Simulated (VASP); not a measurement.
Input of a VASP 6.6.1 run:

The input INCAR:

```
SYSTEM = CdIr
  PREC = Accurate
  ENCUT = 500
  EDIFF = 1E-6
  ISMEAR = 1
  SIGMA = 0.1
  LREAL = .FALSE.
  LASPH = .TRUE.
  NELM = 100
  ALGO = Normal
  ISIF = 2
  LWAVE = .FALSE.
  LCHARG = .TRUE.
  GGA = B5
  ALDAX = 1.0
  AGGAX = 1.0
  AGGAC = 1.0
  ALDAC = 0.0
  LELF = .TRUE.
```

KPOINTS

```
regular mesh
0
G
  8 8 8
  0 0 0
```

Contents of POSCAR:

```
CdIr
1.0
    3.2786290000      0.0155770000     -0.0195100000
    0.0155770000      3.3313480000      0.0178280000
   -0.0201170000      0.0183830000      3.3436240000
Cd Ir
1 1
Cartesian
   -0.0149363927      0.0136489391      2.4825610746
    1.6467260511      1.6738069575      0.0618112581
```

Potentials or basis: VASP PAW PBE potentials, release 54 (Cd, Ir).

Command:

```bash
$ cat potpaw_PBE.54/Cd/POTCAR potpaw_PBE.54/Ir/POTCAR > POTCAR
$ mpirun -np 1 vasp_std > vasp.out
```

(1) Predict the largest force.

(2) Estimate the pressure.

(3) What does it give for the band gap on the k mesh?

## Answers

(1) 3.568 eV/Å.

(2) 27.6 GPa.

(3) none (metal or under the smearing width).

Caveat: the PAW data sets were made with another functional, which shifts forces and pressure a little.

Time and hardware: the VASP run behind this (2 atoms in its input) needed 44 s of wall time on one MPI rank of Intel Xeon Platinum 8488C (Sapphire Rapids). The host was shared with other jobs, which can slow a run.
